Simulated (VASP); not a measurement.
# SrSe4S in VASP: a series of runs, part 2 of 2

VASP 6.6.1. Earlier steps stand in the parts before.

**3. Single point, PBE**

Input file INCAR:

```
ALGO = Normal
EDIFF = 1E-6
ENCUT = 520
GGA = PE
ISIF = 2
ISMEAR = 1
LASPH = T
LCHARG = F
LREAL = F
LWAVE = F
NBANDS = 29
NELM = 60
PREC = Accurate
SIGMA = 0.2
```

Input file KPOINTS:

```
k-points
0
Gamma
  8 8 8
```

Input file POSCAR:

```
SrSe4S
1.0
    0.0000000000      4.7595965469      4.7595965469
    4.7595965469      0.0000000000      4.7595965469
    4.7595965469      4.7595965469      0.0000000000
Sr S Se
1 1 4
Direct
    0.5000000000      0.5000000000      0.5000000000
    0.0000000000      0.0000000000      0.0000000000
    0.8628027836      0.8628027836      0.8628027836
    0.4115916491      0.8628027836      0.8628027836
    0.8628027836      0.4115916491      0.8628027836
    0.8628027836      0.8628027836      0.4115916491
```

Potentials or basis: VASP PAW PBE potentials, release 64 (Sr_sv, S, Se).

On the command line:

```
> cat potpaw_PBE.64/Sr_sv/POTCAR potpaw_PBE.64/S/POTCAR potpaw_PBE.64/Se/POTCAR > POTCAR
> mpirun -np 1 vasp_std > vasp.out
```

OUTCAR:

```text
EDIFF = 1E-6
   ENCUT = 520
   GGA = PE
   ISIF = 2
   ISMEAR = 1
   LASPH = T
   LREAL = F
   NELM = 60
   PREC = Accurate

 ion  position               nearest neighbor table
   1  0.500  0.500  0.500-   4 3.92   5 3.92   6 3.92   3 3.92   3 3.92   3 3.92   4 3.92   4 3.92
                             6 3.92   5 3.92   5 3.92   6 3.92
   2  0.000  0.000  0.000-   4 2.26   5 2.26   6 2.26   3 2.26
   3  0.863  0.863  0.863-   2 2.26   1 3.92   1 3.92   1 3.92
   4  0.412  0.863  0.863-   2 2.26   1 3.92   1 3.92   1 3.92
   5  0.863  0.412  0.863-   2 2.26   1 3.92   1 3.92   1 3.92
   6  0.863  0.863  0.412-   2 2.26   1 3.92   1 3.92   1 3.92

  LATTYP: Found a face centered cubic cell.
 ALAT       =     9.5191930938

  Lattice vectors:

 A1 = (   0.0000000000,   4.7595965469,   4.7595965469)
 A2 = (   4.7595965469,   0.0000000000,   4.7595965469)
 A3 = (   4.7595965469,   4.7595965469,   0.0000000000)

Analysis of symmetry for initial positions (statically):
=====================================================================
 Subroutine PRICEL returns:
 Original cell was already a primitive cell.

[... 173 lines left out ...]
  free energy    TOTEN  =       -20.35396523 eV

  energy without entropy =      -20.34781894  energy(sigma->0) =      -20.35191647

 E-fermi :   1.6651     XC(G=0):  -7.4555

 val. band max:        1.6639818855   @ k =  -0.3750   0.1250   0.0000
 cond. band min:       1.6683358041   @ k =   0.1250   0.0000   0.0000
 fundamental gap:      0.0043539186
 Fermi energy:         1.6651460489

 k-point     1 :       0.0000    0.0000    0.0000
  band No.  band energies     occupation
      1     -35.6583      2.00000
      2     -17.5399      2.00000
      3     -17.5399      2.00000
      4     -17.5399      2.00000
      5     -14.8679      2.00000
      6     -10.8958      2.00000
[... 757 lines left out ...]
     28       5.0798     -0.00000
     29       5.2680     -0.00000

 [... further k-points ...]
[... 5 lines left out ...]
  --------------------------------------------------------------------------------------
  -------------------------------------------------------------------------------------
  Total        0.0640470      0.0640470      0.0640470      0.0000000      0.0000000     -0.0000000
  in kB        0.4758486      0.4758486      0.4758486      0.0000000      0.0000000     -0.0000000
  external PRESSURE =       0.4758486 kB  Pullay stress =       0.0000000 kB

 VOLUME and BASIS-vectors are now :
 -----------------------------------------------------------------------------
  energy-cutoff  :      520.00
  volume of cell :      215.65
      direct lattice vectors                 reciprocal lattice vectors
     0.000000000  4.759596547  4.759596547    -0.105050921  0.105050921  0.105050921
     4.759596547  0.000000000  4.759596547     0.105050921 -0.105050921  0.105050921
     4.759596547  4.759596547  0.000000000     0.105050921  0.105050921 -0.105050921

 POSITION                                       TOTAL-FORCE (eV/Angst)
 -----------------------------------------------------------------------------------
      4.75960      4.75960      4.75960         0.000000     -0.000000      0.000000
      0.00000      0.00000      0.00000         0.000000     -0.000000      0.000000
      8.21319      8.21319      8.21319         0.006433      0.006433      0.006433
      8.21319      6.06560      6.06560         0.006433     -0.006433     -0.006433
      6.06560      8.21319      6.06560        -0.006433      0.006433     -0.006433
      6.06560      6.06560      8.21319        -0.006433     -0.006433      0.006433
 -----------------------------------------------------------------------------------
    total drift:                                0.000001      0.000001      0.000001

  FREE ENERGIE OF THE ION-ELECTRON SYSTEM (eV)
  ---------------------------------------------------
  free  energy   TOTEN  =       -20.3539652328 eV

  energy  without entropy=      -20.3478189352  energy(sigma->0) =      -20.35191647
```

OSZICAR:

```text
N       E                     dE             d eps       ncg     rms          rms(c)
DAV:   1     0.234269750809E+03    0.23427E+03   -0.16363E+04  1682   0.113E+03
DAV:   2     0.244324070682E+01   -0.23183E+03   -0.22549E+03  2092   0.219E+02
DAV:   3    -0.204593111775E+02   -0.22903E+02   -0.22722E+02  2652   0.653E+01
DAV:   4    -0.210233222284E+02   -0.56401E+00   -0.56108E+00  2575   0.101E+01
DAV:   5    -0.210481496300E+02   -0.24827E-01   -0.24825E-01  2513   0.114E+00    0.148E+01
DAV:   6    -0.204524566841E+02    0.59569E+00   -0.13567E+00  2094   0.438E+00    0.976E+00
DAV:   7    -0.203408965214E+02    0.11156E+00   -0.53907E-01  2433   0.326E+00    0.361E+00
DAV:   8    -0.203481896267E+02   -0.72931E-02   -0.11457E-01  2956   0.133E+00    0.656E-01
DAV:   9    -0.203496508188E+02   -0.14612E-02   -0.12057E-02  2170   0.474E-01    0.374E-01
DAV:  10    -0.203530462689E+02   -0.33955E-02   -0.39700E-03  2232   0.262E-01    0.128E-01
DAV:  11    -0.203536380823E+02   -0.59181E-03   -0.56455E-04  2348   0.925E-02    0.475E-02
DAV:  12    -0.203539255413E+02   -0.28746E-03   -0.22572E-04  2139   0.613E-02    0.261E-02
DAV:  13    -0.203539595476E+02   -0.34006E-04   -0.24664E-05  2316   0.213E-02    0.162E-02
DAV:  14    -0.203539648793E+02   -0.53317E-05   -0.73355E-06  1735   0.121E-02    0.251E-03
DAV:  15    -0.203539652328E+02   -0.35355E-06   -0.56159E-07  1916   0.404E-03
   1 F= -.20353965E+02 E0= -.20351916E+02  d E =-.614630E-02
```

stdout:

```text
POSCAR found type information on POSCAR SrS Se
 POSCAR found :  3 types and       6 ions
 scaLAPACK will be used
 LDA part: xc-table for (Slater+PW92), standard interpolation
 POSCAR, INCAR and KPOINTS ok, starting setup
 FFT: planning ... GRIDC
 FFT: planning ... GRID_SOFT
 FFT: planning ... GRID
 WAVECAR not read
 entering main loop
```

It took 2.7 min on 1 thread of Intel Xeon 6975P-C (Granite Rapids), shared host; peak memory 0.45 GiB.

What came out:

| Item | Value |
| --- | --- |
| Free energy | -20.3540 eV |
| Pressure | 0.0 GPa |
| Largest force | 0.011 eV/Å |
| Band gap on the k mesh | zero (bands 20 and 21 overlap by 0.36 eV) |

Forces in eV/Å, atoms in the order of the input:
```
Sr   0.000  0.000  0.000
S    0.000  0.000  0.000
Se   0.006  0.006  0.006
Se   0.006 -0.006 -0.006
Se  -0.006  0.006 -0.006
Se  -0.006 -0.006  0.006
```

Caveat: semilocal functionals underestimate gaps, and a narrow one can read as zero.

**4. Single point, PBE (atoms displaced along a vibrational mode)**

Input file INCAR:

```
SYSTEM = SrSe4S
ALGO = Normal
EDIFF = 1E-6
ENCUT = 520
GGA = PE
ISIF = 2
ISMEAR = 1
LASPH = .True.
LCHARG = .True.
LELF = .True.
LREAL = .False.
LVHAR = .True.
LWAVE = .False.
NBANDS = 29
NELM = 60
PREC = Accurate
SIGMA = 0.2
```

Input file KPOINTS:

```
k-points
0
Gamma
  8 8 8
  0 0 0
```

Input file POSCAR:

```
SrSe4S
1.0
    0.0000000000      4.7595965469      4.7595965469
    4.7595965469      0.0000000000      4.7595965469
    4.7595965469      4.7595965469      0.0000000000
Sr S Se
1 1 4
Direct
    0.5145562826      0.4951479058      0.4951479058
   -0.0012602580      0.0004200860      0.0004200860
    0.8568237148      0.8661753733      0.8661753733
    0.4138899805      0.8620366732      0.8620366732
    0.8568237148      0.4108255386      0.8661753733
    0.8568237148      0.8661753733      0.4108255386
```

On the command line:

```
> cat potpaw_PBE.64/Sr_sv/POTCAR potpaw_PBE.64/S/POTCAR potpaw_PBE.64/Se/POTCAR > POTCAR
> mpirun -np 1 vasp_std > vasp.out
```

It took 4.5 min on 1 thread of Intel Xeon 6975P-C (Granite Rapids), shared host; peak memory 0.61 GiB.

Results (log left out):

* Free energy: -20.3621 eV
* Pressure: 0.1 GPa
* Largest force: 0.124 eV/Å
* Band gap on the k mesh: zero (bands 20 and 21 overlap by 0.36 eV)

Forces on the atoms (eV/Å):
```
Sr  -0.072  0.072  0.072
S    0.008 -0.008 -0.008
Se   0.045 -0.015 -0.015
Se  -0.012  0.012  0.012
Se   0.015 -0.015 -0.045
Se   0.015 -0.045 -0.015
```

Levels at points of the mesh, in eV from the Fermi level:
```
           k point  band 17  band 18  band 19  band 20  band 21  band 22  band 23  band 24
(0.00, 0.00, 0.00)    -1.48    -1.43     0.17     0.22     0.22     1.18     1.88     1.88
(0.50, 0.00, 0.00)    -2.34    -0.59    -0.59    -0.31     0.19     1.76     2.52     2.65
(0.00, 0.50, 0.00)    -2.25    -0.69    -0.64    -0.47     0.24     1.81     2.49     2.59
(0.50, 0.50, 0.00)    -1.82    -1.47    -0.28    -0.25     0.78     1.35     2.96     3.05
```

Caveat: the cell differs from its parent crystal (atoms displaced along a vibrational mode); semilocal functionals underestimate gaps, and a narrow one can read as zero.

**5. Relaxation of cell and atoms, PBE**

Input file INCAR:

```
SYSTEM = SrSe4S
PREC = Accurate
ENCUT = 600
EDIFF = 1E-6
ISMEAR = 0
SIGMA = 0.1
LREAL = .FALSE.
LASPH = .TRUE.
NELM = 100
ALGO = Normal
ISIF = 3
LWAVE = .FALSE.
LCHARG = .FALSE.
GGA = PE
IBRION = 2
NSW = 100
EDIFFG = -0.005
```

Input file KPOINTS:

```
Automatic mesh
0
G
  8 8 8
  0 0 0
```

Input file POSCAR:

```
SrSe4S
1.0
    0.0000000000      4.7573865845      4.7573865845
    4.7573865845      0.0000000000      4.7573865845
    4.7573865845      4.7573865845      0.0000000000
Sr S Se
1 1 4
Direct
    0.5000000000      0.5000000000      0.5000000000
    0.0000000000      0.0000000000      0.0000000000
    0.8636362958      0.8636362958      0.8636362958
    0.4090911127      0.8636362958      0.8636362958
    0.8636362958      0.4090911127      0.8636362958
    0.8636362958      0.8636362958      0.4090911127
```

On the command line:

```
> cat potpaw_PBE.64/Sr_sv/POTCAR potpaw_PBE.64/S/POTCAR potpaw_PBE.64/Se/POTCAR > POTCAR
> mpirun -np 1 vasp_std > vasp.out
```

It took 7.1 min on 1 thread of Intel Xeon 6975P-C (Granite Rapids), shared host; peak memory 0.53 GiB.

It converged, with:

```yaml
Free_energy: -20.3640 eV
Relaxed_volume: 36.03 Å³/atom
Relaxed_cell: a = 6.736 Å, b = 6.736 Å, c = 6.736 Å, α = 60.00°, β = 60.00°, γ = 60.00°
Space_group_after_relaxing_to_0.1_Å: F-43m (No. 216)
Energy_gained_by_relaxing: 0.6 meV/atom
Ionic_steps: 5
Pressure_after_relaxing: 0.0 GPa
Largest_force_after_relaxing: 0.003 eV/Å
Band_gap_on_the_k_mesh: zero (bands 20 and 21 overlap by 0.36 eV)
```

Forces in eV/Å, atoms in the order of the input:
```
Sr   0.000  0.000  0.000
S    0.000  0.000  0.000
Se  -0.002 -0.002 -0.002
Se  -0.002  0.002  0.002
Se   0.002 -0.002  0.002
Se   0.002  0.002 -0.002
```

The path:
```csv
step,energy change (eV),largest force (eV/Å),pressure (GPa),volume (Å³)
1,0.0000,0.1232,0.22,215.35
2,-0.0028,0.0505,-0.06,216.87
3,-0.0028,0.0400,-0.09,217.10
4,-0.0034,0.0214,-0.05,216.62
5,-0.0036,0.0034,0.00,216.16
```

Final structure:
```yaml
crystal:
  lattice:
    - [0.00000, 4.76338, 4.76338]
    - [4.76338, 0.00000, 4.76338]
    - [4.76338, 4.76338, 0.00000]
  atoms:
    - { symbol: Sr, position: [0.50000, 0.50000, 0.50000] }
    - { symbol: S, position: [0.00000, 0.00000, 0.00000] }
    - { symbol: Se, position: [0.86289, 0.86289, 0.86289] }
    - { symbol: Se, position: [0.41133, 0.86289, 0.86289] }
    - { symbol: Se, position: [0.86289, 0.41133, 0.86289] }
    - { symbol: Se, position: [0.86289, 0.86289, 0.41133] }
```

Levels at points of the mesh, in eV from the Fermi level:
```
           k point  band 16  band 17  band 18  band 19  band 20  band 21  band 22  band 23  band 24
(0.00, 0.00, 0.00)    -1.48    -1.48    -1.48     0.19     0.19     0.19     1.16     1.89     1.89
(0.50, 0.00, 0.00)    -2.29    -2.29    -0.65    -0.65    -0.46     0.21     1.78     2.49     2.62
(0.50, 0.50, 0.00)    -2.68    -1.82    -1.48    -0.28    -0.28     0.79     1.32     2.95     3.07
```

Caveat: semilocal functionals underestimate gaps, and a narrow one can read as zero.

**6. The runs side by side**

| task | cell | cutoff (eV) | smearing | gap on the mesh (eV) | pressure (GPa) | largest force (eV/Å) |
| --- | --- | --- | --- | --- | --- | --- |
| single point | a = 6.729 Å, angles 60.0°, 6 atoms, atomic positions A | 520 | gaussian 0.1 eV | none | 0.1 | 0.01 |
| single point | a = 6.731 Å, angles 60.0°, 6 atoms, atomic positions A | 520 | methfessel-paxton 0.2 eV | none | 0.0 | 0.01 |
| single point | a = 6.731 Å, angles 60.0°, 6 atoms, atomic positions B | 520 | methfessel-paxton 0.2 eV | none | 0.1 | 0.12 |
| relaxation of cell and atoms | relaxed from a = 6.728 Å, angles 60.0°, 6 atoms, atomic positions C | 600 | gaussian 0.1 eV | none | 0.0 | - |

Alike in all rows: level PBE; potentials or basis VASP PAW PBE potentials, release 64 (Sr_sv, S, Se); no spin polarisation; k mesh 8 × 8 × 8.

Caveats: semilocal functionals underestimate gaps, and a narrow one can read as zero.

Absolute energies hang on the potentials; compare differences alone.

The gap in the log of VASP goes by the Fermi energy; the results here count the filled bands.